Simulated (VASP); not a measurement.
Method: optB88-vdW, VASP's PBE PAW potentials (set 64) (plane waves; VASP 6.6.1).

A VASP calculation is set up with these files.

**INCAR**
```
SYSTEM  =  Cu3Au
PREC  =  Accurate; ENCUT  =  520; LREAL  =  .False.
LASPH  =  .True.
EDIFF  =  1E-6; NELM  =  100; ALGO  =  Normal
LMAXMIX  =  6
ISMEAR  =  1; SIGMA  =  0.1
GGA  =  BO; LUSE_VDW  =  .True.; AGGAC  =  0.0
PARAM1  =  0.1833333333; PARAM2  =  0.22
IBRION  =  2; NSW  =  60; ISIF  =  3
EDIFFG  =  -0.02
LWAVE  =  .False.; LCHARG  =  .False.
```

**POSCAR**
```
Cu3Au
1
    3.7812653219     0.0000000000    -0.0000000000
    0.0000000000     3.7812653219     0.0000000000
   -0.0000000000     0.0000000000     3.7812653219
Cu Au
3 1
Direct
  0.0000000000   0.5000000000   0.5000000000
  0.5000000000   0.0000000000   0.5000000000
  0.5000000000   0.5000000000   0.0000000000
  0.0000000000   0.0000000000   0.0000000000
```

KPOINTS:
```
Automatic mesh
0
Gamma
7 7 7
0 0 0
```

POTCAR, in this order: Cu Au (PBE.64 set). Program: vasp_std.

Output

File OSZICAR:
```
       N       E                     dE             d eps       ncg     rms          rms(c)
DAV:   1     0.372458576971E+03    0.37246E+03   -0.20878E+04  1080   0.272E+03
DAV:   2     0.313115849082E+02   -0.34115E+03   -0.33143E+03  1040   0.449E+02
DAV:   3    -0.417377640190E+01   -0.35485E+02   -0.34278E+02  1278   0.181E+02
DAV:   4    -0.522383140431E+01   -0.10501E+01   -0.10460E+01  1382   0.350E+01
DAV:   5    -0.523640509934E+01   -0.12574E-01   -0.12570E-01  1464   0.322E+00    0.140E+01
DAV:   6    -0.384556109062E+01    0.13908E+01   -0.21739E+01  1182   0.104E+02    0.658E+00
DAV:   7    -0.301015575127E+01    0.83541E+00   -0.55865E+00  1260   0.766E+01    0.454E+00
DAV:   8    -0.298753646291E+01    0.22619E-01   -0.34478E-01  1522   0.844E+00    0.295E+00
DAV:   9    -0.298746931516E+01    0.67148E-04   -0.23258E-01  1630   0.117E+01    0.177E+00
DAV:  10    -0.296409596921E+01    0.23373E-01   -0.11476E-01  1670   0.910E+00    0.173E-01
DAV:  11    -0.296481808155E+01   -0.72211E-03   -0.10339E-02  1544   0.129E+00    0.163E-01
DAV:  12    -0.296472295946E+01    0.95122E-04   -0.27154E-04  1484   0.188E-01    0.584E-02
DAV:  13    -0.296469954046E+01    0.23419E-04   -0.11602E-04  1488   0.110E-01    0.920E-03
DAV:  14    -0.296469950167E+01    0.38795E-07   -0.99015E-06  1100   0.359E-02
   1 F= -.29646995E+01 E0= -.29637528E+01  d E =-.296470E+01
```

### OUTCAR
```
------------------------ aborting loop because EDIFF is reached ----------------------------------------
  FORCE on cell =-STRESS in cart. coord.  units (eV):
  Direction    XX          YY          ZZ          XY          YZ          ZX
  --------------------------------------------------------------------------------------
  Total       -0.0369165     -0.0369165     -0.0369165      0.0000000      0.0000000     -0.0000000
  in kB       -1.0940044     -1.0940044     -1.0940044      0.0000000      0.0000000     -0.0000000
  external PRESSURE =      -1.0940044 kB  Pullay stress =       0.0000000 kB
  volume of cell :       54.06
      direct lattice vectors                 reciprocal lattice vectors
     3.781265322  0.000000000  0.000000000     0.264461738  0.000000000  0.000000000
     0.000000000  3.781265322  0.000000000     0.000000000  0.264461738  0.000000000
     0.000000000  0.000000000  3.781265322     0.000000000  0.000000000  0.264461738
  FREE ENERGIE OF THE ION-ELECTRON SYSTEM (eV)
  ---------------------------------------------------
  free  energy   TOTEN  =        -2.9646995017 eV

  energy  without entropy=       -2.9618594169  energy(sigma->0) =       -2.96375281

 reached required accuracy - stopping structural energy minimisation
```
(Selected blocks of OUTCAR.)

OUTCAR:
```
 val. band max:        7.6317034353   @ k =   0.4286   0.4286   0.1429

 cond. band min:       7.6842182065   @ k =   0.2857   0.2857   0.0000


 Fermi energy:         7.6677714295

 k-point     1 :       0.0000    0.0000    0.0000
  band No.  band energies     occupation
      1      -1.5850      2.00000
      2       1.5959      2.00000
      3       1.5959      2.00000
      4       2.3611      2.00000
      5       2.3611      2.00000
      6       2.3611      2.00000
      7       3.3372      2.00000
      8       4.6839      2.00000
      9       4.6839      2.00000
     10       4.6839      2.00000
     11       5.4950      2.00000
     12       5.4950      2.00000
     13       6.0562      2.00000
     14       6.0939      2.00000
     15       6.0939      2.00000
     16       6.1975      2.00000
     17       6.1975      2.00000
     18       6.1975      2.00000
     19       6.3440      2.00000
     20       6.3440      2.00000
     21       6.3440      2.00000
     22       9.1617     -0.00000
     23       9.1617     -0.00000
     24       9.1617     -0.00000
     25      13.5632      0.00000
     26      15.0330      0.00000

 k-point     2 :       0.1429    0.0000    0.0000
  band No.  band energies     occupation
      1      -1.3452      2.00000
      2       1.6831      2.00000
      3       1.7057      2.00000
      4       2.4074      2.00000
      5       2.4186      2.00000
      6       2.4186      2.00000
      7       3.3954      2.00000
      8       4.6242      2.00000
      9       4.7295      2.00000
     10       4.7295      2.00000
     11       5.4170      2.00000
     12       5.5227      2.00000
     13       5.8655      2.00000
     14       5.8655      2.00000
     15       5.9837      2.00000
     16       5.9957      2.00000
     17       6.0505      2.00000
     18       6.1514      2.00000
     19       6.1514      2.00000
     20       6.1976      2.00000
     21       6.3436      2.00000
     22       7.8843     -0.00904
...
```

Unless said otherwise, spin-orbit coupling is left out, though it shifts the bands of the heavy elements here.

The compound is Cu3Au in the L1_2 structure. It was relaxed first. The start is the result of an earlier pass.
